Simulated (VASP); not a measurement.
# NbIBr in VASP: single point with PBE+U

Aim: the single point of NbIBr with PBE+U.

All numbers are computed with VASP 6.6.1; they aren't measurements. Logs are shortened: lines on timing, memory, paths and dates and some standing lists are left out, and cuts for length are marked.

## (1) The cell of the first run

The cell holds a slab with vacuum, 3 atoms: a = 4.201 Å, b = 4.201 Å, c = 16.380 Å, α = 90.00°, β = 90.00°, γ = 120.00°.

## (2) Single point, PBE+U, collinear spin

INCAR

```
PREC = Accurate
ENCUT = 520
EDIFF = 1E-6
ISMEAR = -1
SIGMA = 0.05
LREAL = F
LASPH = T
NELM = 150
ALGO = Normal
ISIF = 2
LWAVE = F
LCHARG = T
ISPIN = 2
MAGMOM = 1 0 0
LORBIT = 11
LMAXMIX = 4
LDAU = T
LDAUTYPE = 2
LDAUL = 2 -1 -1
LDAUU = 0.75 0 0
LDAUJ = 0 0 0
LDAUPRINT = 1
GGA = PE
LELF = T
LVHAR = T
NBANDS = 24
```

KPOINTS

```
Automatic mesh
0
Gamma
  7 7 1
```

POSCAR

```
NbIBr
1.0
    4.2010172767      0.0000000000      0.0000000000
   -2.1005086384      3.6381876834      0.0000000000
    0.0000000000      0.0000000000     16.3800000000
Nb Br I
1 1 1
Direct
    0.0000000000      0.0000000000      0.5043743159
    0.3333333333      0.6666666667      0.5902070719
    0.6666666667      0.3333333333      0.4054186122
```

Potentials or basis: VASP PAW PBE potentials, release 64 (Nb_sv, Br, I).

On the command line:

```bash
> cat potpaw_PBE.64/Nb_sv/POTCAR potpaw_PBE.64/Br/POTCAR potpaw_PBE.64/I/POTCAR > POTCAR
> mpirun -np 1 vasp_std > vasp.out
```

OUTCAR:

```text
PREC = Accurate
   ENCUT = 520
   EDIFF = 1E-6
   ISMEAR = -1
   LREAL = F
   LASPH = T
   NELM = 150
   ISIF = 2
   ISPIN = 2
   LORBIT = 11
   GGA = PE

 ion  position               nearest neighbor table
   1  0.000  0.000  0.504-   2 2.80   2 2.80   2 2.80   3 2.92   3 2.92   3 2.92
   2  0.333  0.667  0.590-   1 2.80   1 2.80   1 2.80
   3  0.667  0.333  0.405-   1 2.92   1 2.92   1 2.92

  LATTYP: Found a hexagonal cell.
 ALAT       =     4.2010172767
 C/A-ratio  =     3.8990556147

  Lattice vectors:

 A1 = (   4.2010172767,   0.0000000000,   0.0000000000)
 A2 = (  -2.1005086384,   3.6381876834,   0.0000000000)
 A3 = (   0.0000000000,   0.0000000000,  16.3800000000)

Analysis of symmetry for initial positions (statically):
=====================================================================
 Subroutine PRICEL returns:
 Original cell was already a primitive cell.

 Routine SETGRP: Setting up the symmetry group for a
 hexagonal supercell.

 Subroutine GETGRP returns: Found  6 space group operations
 (whereof  6 operations were pure point group operations)
 out of a pool of 24 trial point group operations.

The static configuration has the point symmetry C_3v.

Analysis of symmetry for dynamics (positions and initial velocities):
=====================================================================
 Subroutine PRICEL returns:
 Original cell was already a primitive cell.

 Routine SETGRP: Setting up the symmetry group for a
 hexagonal supercell.

 Subroutine GETGRP returns: Found  6 space group operations
 (whereof  6 operations were pure point group operations)
 out of a pool of 24 trial point group operations.

The dynamic configuration has the point symmetry C_3v.

Analysis of structural, dynamic, and magnetic symmetry:
=====================================================================
 Subroutine PRICEL returns:
 Original cell was already a primitive cell.

 Routine SETGRP: Setting up the symmetry group for a
 hexagonal supercell.

 Subroutine GETGRP returns: Found  6 space group operations
 (whereof  6 operations were pure point group operations)
 out of a pool of 24 trial point group operations.

The overall configuration has the point symmetry C_3v.

 Subroutine INISYM returns: Found  6 space group operations
 (whereof  6 operations are pure point group operations),
 and found     1 'primitive' translations

----------------------------------------------------------------------------------------

                                     Primitive cell

  volume of cell :     250.3534

  direct lattice vectors                    reciprocal lattice vectors
     4.201017277  0.000000000  0.000000000     0.238037583  0.137431063  0.000000000
    -2.100508638  3.638187683  0.000000000     0.000000000  0.274862126  0.000000000
     0.000000000  0.000000000 16.380000000     0.000000000  0.000000000  0.061050061

  length of vectors
     4.201017277  4.201017277 16.380000000     0.274862126  0.274862126  0.061050061

  position of ions in fractional coordinates (direct lattice)
     0.000000000  0.000000000  0.504374316
     0.333333333  0.666666667  0.590207072
     0.666666667  0.333333333  0.405418612

  ion indices of the primitive-cell ions
   primitive index   ion index
                 1           1
                 2           2
                 3           3

----------------------------------------------------------------------------------------

 KPOINTS: Automatic mesh

Automatic generation of k-mesh.
 Grid dimensions read from file:
 generate k-points for:    7    7    1

 Generating k-lattice:

  Cartesian coordinates                     Fractional coordinates (reciprocal lattice)
     0.034005369  0.019633009  0.000000000     0.142857143  0.000000000  0.000000000
     0.000000000  0.039266018  0.000000000     0.000000000  0.142857143  0.000000000
     0.000000000  0.000000000  0.061050061     0.000000000  0.000000000  1.000000000

  Length of vectors
     0.039266018  0.039266018  0.061050061

  Shift w.r.t. Gamma in fractional coordinates (k-lattice)
     0.000000000  0.000000000  0.000000000

 Subroutine IBZKPT returns following result:
 ===========================================

 Found      8 irreducible k-points:

 Following reciprocal coordinates:
            Coordinates               Weight
  0.000000  0.000000  0.000000      1.000000
  0.142857  0.000000  0.000000      6.000000
  0.285714  0.000000  0.000000      6.000000
  0.428571  0.000000  0.000000      6.000000
  0.142857  0.142857  0.000000      6.000000
  0.285714  0.142857  0.000000     12.000000
  0.428571  0.142857  0.000000      6.000000
  0.285714  0.285714  0.000000      6.000000
   k-points           NKPTS =      8   k-points in BZ     NKDIM =      8   number of bands    NBANDS=     24
   number of dos      NEDOS =    301   number of ions     NIONS =      3
   total plane-waves  NPLWV = 129024
   dimension x,y,z NGX =    32 NGY =   32 NGZ =  126
   dimension x,y,z NGXF=    64 NGYF=   64 NGZF=  252
   ions per type =               1   1   1
   NGX,Y,Z   is equivalent  to a cutoff of  12.66, 12.66, 12.79 a.u.
   NGXF,Y,Z  is equivalent  to a cutoff of  25.33, 25.33, 25.58 a.u.
 SYSTEM =  unknown system
   PREC   = accura    normal or accurate (medium, high low for compatibility)
   ISTART =      0    job   : 0-new  1-cont  2-samecut
   ICHARG =      2    charge: 1-file 2-atom 10-const
   ISPIN  =      2    spin polarized calculation?
   LNONCOLLINEAR =      F non collinear calculations
   LSORBIT =      F    spin-orbit coupling
   LASPH  =      T    aspherical Exc in radial PAW
   ENCUT  =  520.0 eV  38.22 Ry    6.18 a.u.   7.81  7.81 30.46*2*pi/ulx,y,z
   NELM   =    150;   NELMIN=  2; NELMDL= -5     # of ELM steps
   EDIFF  = 0.1E-05   stopping-criterion for ELM
   LREAL  =      F    real-space projection
   EDIFFG = 0.1E-04   stopping-criterion for IOM
   NSW    =      0    number of steps for IOM
   IBRION =     -1    ionic relax: 0-MD 1-quasi-New 2-CG
   NFREE  =      0    steps in history (QN), initial steepest desc. (CG)
   ISIF   =      2    stress and relaxation
   ISYM   =      2    0-nonsym 1-usesym 2-fastsym
   POTIM  = 0.5000    time-step for ionic-motion
   TEBEG  =    0.0;   TEEND  =   0.0 temperature during run
   PSTRESS=    0.0 pullay stress
   NELECT =      27.0000    total number of electrons
   NUPDOWN=      -1.0000    fix difference up-down
   EMIN   =  10.00;   EMAX   =-10.00  energy-range for DOS
   EFERMI =   0.00;   METHOD = LEGACY
   ISMEAR =    -1;   SIGMA  =   0.05  broadening in eV -4-tet -1-fermi 0-gaus
   EFERMI_NEDOS =   21; number of points for ismear=-14 and -15
   IALGO  =     38    algorithm
   IMIX   =      4    mixing-type and parameters
     AMIX     =   0.40;   BMIX     =  1.00
     AMIX_MAG =   1.60;   BMIX_MAG =  1.00
  volume/ion in A,a.u.               =      83.45       563.16
  Fermi-wavevector in a.u.,A,eV,Ry     =   0.779253  1.472574  8.261929  0.607235
  Thomas-Fermi vector in A             =   1.882318
   LORBIT       =     11    0 simple, 1 ext, 2 COOP (PROOUT), +10 PAW based schemes
 LDA+U is selected, type is set to LDAUTYPE =  2
   angular momentum for each species LDAUL =     2   -1   -1
   U (eV)           for each species LDAUU =   0.8  0.0  0.0
   J (eV)           for each species LDAUJ =   0.0  0.0  0.0
   GGA     = PE    functional components
   LHFCALC =     F    Hartree Fock is set to
   AEXX    =    0.0000 exact exchange contribution
   IVDW    =     0    specifies the selected vdW correction
   LEPSILON=     F    determine dielectric tensor
   LRPA    =     F    only Hartree local field effects (RPA)
 spin polarized calculation
  energy-cutoff  :      520.00
  volume of cell :      250.35
 maximum number of plane-waves:      6775
 NGX is ok and might be reduce to    32
   NGX = 15   NGY = 15   NGZ = 61

atom =   1  type =  1  l = 2

 onsite density matrix

spin component  1

  0.5099  0.0000  0.0000  0.2601  0.0000
  0.0000  0.3362  0.0000 -0.0000  0.2601
  0.0000  0.0000  0.7076  0.0000  0.0000
  0.2601 -0.0000  0.0000  0.3362 -0.0000
  0.0000  0.2601  0.0000 -0.0000  0.5099

spin component  2

  0.0464 -0.0000  0.0000 -0.0383  0.0000
 -0.0000  0.0632 -0.0000 -0.0000 -0.0383
  0.0000 -0.0000  0.0152 -0.0000  0.0000
 -0.0383 -0.0000 -0.0000  0.0632  0.0000
  0.0000 -0.0383  0.0000  0.0000  0.0464

 occupancies and eigenvectors

  o =  0.0152  v =  0.0000  0.0000  0.0000  0.0000  0.0000 -0.0000 -0.0000  1.0000 -0.0000 -0.0000      0.0000  0.0000  0.0000  0.0000  0.0000  0.0000  0.0000  0.0000  0.0000  0.0000
  o =  0.0155  v =  0.0000  0.0000  0.0000  0.0000  0.0000 -0.7034 -0.2696 -0.0000 -0.5658 -0.3353      0.0000  0.0000  0.0000  0.0000  0.0000  0.0000  0.0000  0.0000  0.0000  0.0000
  o =  0.0155  v =  0.0000  0.0000  0.0000  0.0000  0.0000 -0.3353  0.5658  0.0000 -0.2696  0.7034      0.0000  0.0000  0.0000  0.0000  0.0000  0.0000  0.0000  0.0000  0.0000  0.0000
  o =  0.0941  v =  0.0000  0.0000  0.0000  0.0000  0.0000 -0.5657  0.3355 -0.0000  0.7033 -0.2698      0.0000  0.0000  0.0000  0.0000  0.0000  0.0000  0.0000  0.0000  0.0000  0.0000
  o =  0.0941  v =  0.0000  0.0000  0.0000  0.0000  0.0000  0.2698  0.7033 -0.0000 -0.3355 -0.5657      0.0000  0.0000  0.0000  0.0000  0.0000  0.0000  0.0000  0.0000  0.0000  0.0000
  o =  0.1489  v =  0.5275 -0.3493 -0.0000 -0.7324  0.2516  0.0000  0.0000  0.0000  0.0000  0.0000      0.0000  0.0000  0.0000  0.0000  0.0000  0.0000  0.0000  0.0000  0.0000  0.0000
  o =  0.1489  v = -0.2516 -0.7324 -0.0000  0.3493  0.5275  0.0000  0.0000  0.0000  0.0000  0.0000      0.0000  0.0000  0.0000  0.0000  0.0000  0.0000  0.0000  0.0000  0.0000  0.0000
  o =  0.6972  v =  0.7323  0.2517 -0.0000  0.5275  0.3494  0.0000  0.0000  0.0000  0.0000  0.0000      0.0000  0.0000  0.0000  0.0000  0.0000  0.0000  0.0000  0.0000  0.0000  0.0000
  o =  0.6972  v = -0.3494  0.5275 -0.0000 -0.2517  0.7323  0.0000  0.0000  0.0000  0.0000  0.0000      0.0000  0.0000  0.0000  0.0000  0.0000  0.0000  0.0000  0.0000  0.0000  0.0000
  o =  0.7076  v =  0.0000  0.0000  1.0000  0.0000  0.0000  0.0000  0.0000  0.0000  0.0000  0.0000      0.0000  0.0000  0.0000  0.0000  0.0000  0.0000  0.0000  0.0000  0.0000  0.0000

 number of electron      26.9999997 magnetization       2.9999473

 Free energy of the ion-electron system (eV)
  ---------------------------------------------------
  ext. energy  EPLUGINS =         0.00000000
  ---------------------------------------------------
  free energy    TOTEN  =       -13.69155453 eV

  energy without entropy =      -13.69154002  energy(sigma->0) =      -13.69154727

 E-fermi :  -0.1716     XC(G=0):  -3.8858

 val. band max:       -0.6936427338   @ k =   0.2857   0.0000   0.0000
 cond. band min:       0.2881249306   @ k =   0.4286   0.0000   0.0000
 fundamental gap:      0.9817676644
 Fermi energy:        -0.1715556015

 spin component 1

 k-point     1 :       0.0000    0.0000    0.0000
  band No.  band energies     occupation
      1     -56.2425      1.00000
      2     -32.4592      1.00000
      3     -32.4390      1.00000
      4     -32.4390      1.00000
      5     -16.8964      1.00000
      6     -14.6095      1.00000
[... 205 lines left out ...]
     23       6.0040      0.00000
     24       6.2709      0.00000
 Fermi energy:        -0.1715556015

 spin component 2

 k-point     1 :       0.0000    0.0000    0.0000
  band No.  band energies     occupation
      1     -54.8204      1.00000
      2     -30.8153      1.00000
      3     -30.8153      1.00000
      4     -30.8059      1.00000
      5     -16.8584      1.00000
      6     -14.5757      1.00000
[... 205 lines left out ...]
     23       6.3758      0.00000
     24       6.7594      0.00000

------------------------ aborting loop because EDIFF is reached ----------------------------------------

  FORCE on cell =-STRESS in cart. coord.  units (eV):
  Direction    XX          YY          ZZ          XY          YZ          ZX
  --------------------------------------------------------------------------------------
  -------------------------------------------------------------------------------------
  Total       -0.1050055     -0.1050055     -0.0675391      0.0000000      0.0000000      0.0000000
  in kB       -0.6720000     -0.6720000     -0.4322275      0.0000000      0.0000000      0.0000000
  external PRESSURE =      -0.5920758 kB  Pullay stress =       0.0000000 kB

 VOLUME and BASIS-vectors are now :
 -----------------------------------------------------------------------------
  energy-cutoff  :      520.00
  volume of cell :      250.35
      direct lattice vectors                 reciprocal lattice vectors
     4.201017277  0.000000000  0.000000000     0.238037583  0.137431063  0.000000000
    -2.100508638  3.638187683  0.000000000     0.000000000  0.274862126  0.000000000
     0.000000000  0.000000000 16.380000000     0.000000000  0.000000000  0.061050061

 POSITION                                       TOTAL-FORCE (eV/Angst)
 -----------------------------------------------------------------------------------
      0.00000      0.00000      8.26165         0.000000     -0.000000     -0.012554
     -0.00000      2.42546      9.66759        -0.000000      0.000000     -0.011071
      2.10051      1.21273      6.64076        -0.000000      0.000000      0.023625
 -----------------------------------------------------------------------------------
    total drift:                               -0.000000      0.000000      0.000064

  FREE ENERGIE OF THE ION-ELECTRON SYSTEM (eV)
  ---------------------------------------------------
  free  energy   TOTEN  =       -13.6915545259 eV

  energy  without entropy=      -13.6915400218  energy(sigma->0) =      -13.69154727

 total charge

# of ion       s       p       d       tot
------------------------------------------
    1        2.102   5.940   2.600  10.642
    2        1.604   3.242   0.026   4.872
    3        1.500   2.800   0.031   4.332
--------------------------------------------------
tot          5.207  11.982   2.656  19.845

 magnetization (x)

# of ion       s       p       d       tot
------------------------------------------
    1        0.029   0.016   2.139   2.184
    2       -0.001  -0.012   0.017   0.003
    3       -0.002  -0.034   0.020  -0.016
--------------------------------------------------
tot          0.027  -0.031   2.176   2.172
```

Run time: 3.8 min. Hardware: 1 thread of AMD EPYC 7R43 (Zen 3), shared host; peak memory 0.46 GiB.

Results:

```yaml
Free_energy: -13.6916 eV
Largest_force: 0.024 eV/Å
Band_gap_on_the_k_mesh: 0.98 eV (least direct gap 1.07 eV)
Net_moment: 3.00 μB per cell
Site_moments: Nb +2.18; Br +0.00; I -0.02 μB
Valence_electrons_inside_the_program's_atomic_spheres: Nb 10.64; Br 4.87; I 4.33
```

Forces in eV/Å, atoms in the order of the input:
```
Nb   0.000  0.000 -0.013
Br   0.000  0.000 -0.011
I    0.000  0.000  0.024
```

Levels at points of the mesh, in eV from the valence-band top:
Spin up:
| k point | band 11 | band 12 | band 13 | band 14 | band 15 | band 16 | band 17 | band 18 | band 19 | band 20 |
| --- | --- | --- | --- | --- | --- | --- | --- | --- | --- | --- |
| (0.00, 0.00, 0.00) | -2.78 | -2.78 | -0.85 | -0.85 | -0.39 | 2.10 | 2.10 | 2.14 | 3.19 | 3.90 |
Spin down:
```
           k point  band 8  band 9  band 10  band 11  band 12  band 13  band 14  band 15  band 16  band 17
(0.00, 0.00, 0.00)   -4.33   -4.33    -3.14    -2.72    -2.72     1.44     1.44     1.87     2.69     2.99
```

Eigenvalues of the final occupation matrices:
| site | spin | trace | eigenvalues |
| --- | --- | --- | --- |
| site 1 d | 1 | 2.40 | 0.15 0.15 0.70 0.70 0.71 |
| site 1 d | 2 | 0.23 | 0.02 0.02 0.02 0.09 0.09 |

Caveat: spin-orbit coupling is left out, which moves the levels of the heavy elements.
